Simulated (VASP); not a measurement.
Runs of VASP 6.6.1 on AlC3H9. The cell holds a molecule in a box, 13 atoms: a = 15.282 Å, b = 15.782 Å, c = 16.282 Å, α = 90.00°, β = 90.00°, γ = 90.00°. 

```csv
task,level,cell,atoms held fixed (from 0),gap on the mesh (eV),largest force (eV/Å)
relaxation of the atoms,PBE+D3(BJ),atoms relaxed,[0],5.06,-
single point,RPBE,as given,-,5.10,(a)
single point,optB86b-vdW,as given,-,5.01,0.07
single point,PBE,as given,-,5.06,0.05
single point,RPBE+D3(BJ),as given,-,5.10,0.05
```

Alike in all rows: potentials or basis VASP PAW PBE potentials, release 64 (Al, C, H); no spin polarisation; k mesh 1 × 1 × 1; cutoff (eV) 400; smearing gaussian 0.01 eV.

Fill in the values left out.

(a) 0.11.

Caveats: the PAW data sets were made with another functional, which shifts forces and pressure a little (some runs).

Run times: 5 timed runs behind this (inputs of 13 atoms) took 43 s to 11 min of wall time each (median 49 s), on 4 MPI ranks of Intel Xeon 6975P-C (Granite Rapids). The hosts were shared, so the times are rough.
